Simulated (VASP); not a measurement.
VASP runs on HfN (space group Fm-3m) share one base input (PBEsol GGA, plane waves, VASP's PBE PAW potentials (set 64)) and change the settings named in each case.

### POSCAR
```
HfN
1
    0.0000000000     2.2558600000     2.2558600000
    2.2558600000     0.0000000000     2.2558600000
    2.2558600000     2.2558600000     0.0000000000
Hf N
1 1
Direct
  0.0000000000   0.0000000000   0.0000000000
  0.5000000000   0.5000000000   0.5000000000
```

INCAR:
```
LASPH = T   ! aspherical one-centre terms
LREAL = F
GGA = PS
ISMEAR = 1
SYSTEM = HfN
ISIF = 2   ! forces and stress, cell fixed
SIGMA = 0.1   ! width (eV)
ALGO = Normal   ! blocked Davidson
LWAVE = F
LCHARG = F
LMAXMIX = 6   ! l cut-off of mixed one-centre charges
NELM = 100   ! most electronic steps
EDIFF = 1E-6   ! SCF stop (eV)
ENCUT = 400   ! plane-wave cut-off (eV)
PREC = Accurate
```

KPOINTS:
```
Automatic mesh
0
Gamma
10 10 10
0 0 0
```

POTCAR, in this order: Hf_pv N (PBE.64 set). Program: vasp_std.

```
change                                           E(σ→0) (eV/atom)  pressure (GPa)  −TS (eV)
-----------------------------------------------  ----------------  --------------  --------
base run                                                 -11.4912           -7.22   -0.0007
GGA removed, POTCAR Hf_pv N (LDA.64 set)                 -11.9200          -12.63   -0.0009
GGA = PE                                                 -10.8729            1.10   -0.0008
GGA = RP                                                 -10.3716            5.64   -0.0008
GGA = RE                                                 -10.4610            4.39   -0.0008
GGA removed, LMIXTAU = .TRUE., METAGGA = R2SCAN          -29.1058           -3.75   -0.0010
GGA = 91                                                 -10.8898            1.81   -0.0009
ENCUT = 160                                              -11.8316         -115.89   -0.0007
ENCUT = 200                                              -11.6201          -70.78   -0.0004
ENCUT = 240                                              -11.5168          -47.01   -0.0005
ENCUT = 280                                              -11.4796          -29.24   -0.0007
ENCUT = 320                                              -11.4821          -18.23   -0.0009
ENCUT = 360                                              -11.4813          -11.46   -0.0006
```
 Energies of different potentials or functionals have different zeros.  Unless said otherwise, spin-orbit coupling is left out, though it shifts the bands of the heavy elements here.

Left out are runs that ran out of time, are held back, or changed the cell or the kind of run, fixed moments of cells without a moment, rows past the twelfth, gaps on odd meshes, pressures of charged cells and columns that move by less than the noise.

The structure comes from a computed database's HfN entry; how it stands against other phases isn't given here. The cell was not relaxed at this level. The pressure is not converged at the base cutoff: it still goes from −11.46 GPa at 360 eV to −7.22 GPa at 400 eV. The pressures of all functionals here therefore carry a Pulay stress from the finite basis, and their size and sign don't tell whether the cell is too large or too small; the differences between functionals are more reliable. The electron count is odd and the run is not spin-polarised, which forces a metal.
